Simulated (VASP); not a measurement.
Elastic constants (GPa) of a crystal from PBEsol GGA, VASP's PBE PAW potentials (set 64) (VASP):

```
       xx     yy     zz    yz    xz    xy
--  -----  -----  -----  ----  ----  ----
xx  117.0   26.6   26.6   0.0   0.0   0.0
yy   26.6  117.0   26.6   0.0   0.0   0.0
zz   26.6   26.6  117.0   0.0   0.0   0.0
yz    0.0    0.0    0.0  43.7   0.0   0.0
xz    0.0    0.0    0.0   0.0  43.7   0.0
xy    0.0    0.0    0.0   0.0   0.0  43.7
```

Question: Work out the Voigt, Reuss and Hill moduli, Young's modulus and Poisson's ratio.

Answer: All eigenvalues are positive (smallest 43.7 GPa), so the crystal is stable. K_V = (C11+C22+C33+2(C12+C13+C23))/9 = (351.0 + 2×79.8)/9 = 56.7 GPa; G_V = (351.0 − 79.8 + 3×131.1)/15 = 44.3 GPa. From the compliances, K_R = 56.7 GPa and G_R = 44.3 GPa. Hill: K = 56.7 GPa, G = 44.3 GPa, E = 9KG/(3K+G) = 105.4 GPa, ν = (3K−2G)/(2(3K+G)) = 0.190. K/G = 1.28, below Pugh's 1.75; universal anisotropy A^U = 0.00.

Question: With a density of 2.02 g/cm³, what are the mean sound speeds?

Answer: v_l = √((K+4G/3)/ρ) = 7.58 km/s and v_t = √(G/ρ) = 4.69 km/s. The crystal is Mg2Si (space group Fm-3m), cubic.

The structure comes from a measured Mg2Si entry (Fm-3m) of the Crystallography Open Database, whose conditions weren't checked. It was relaxed first.
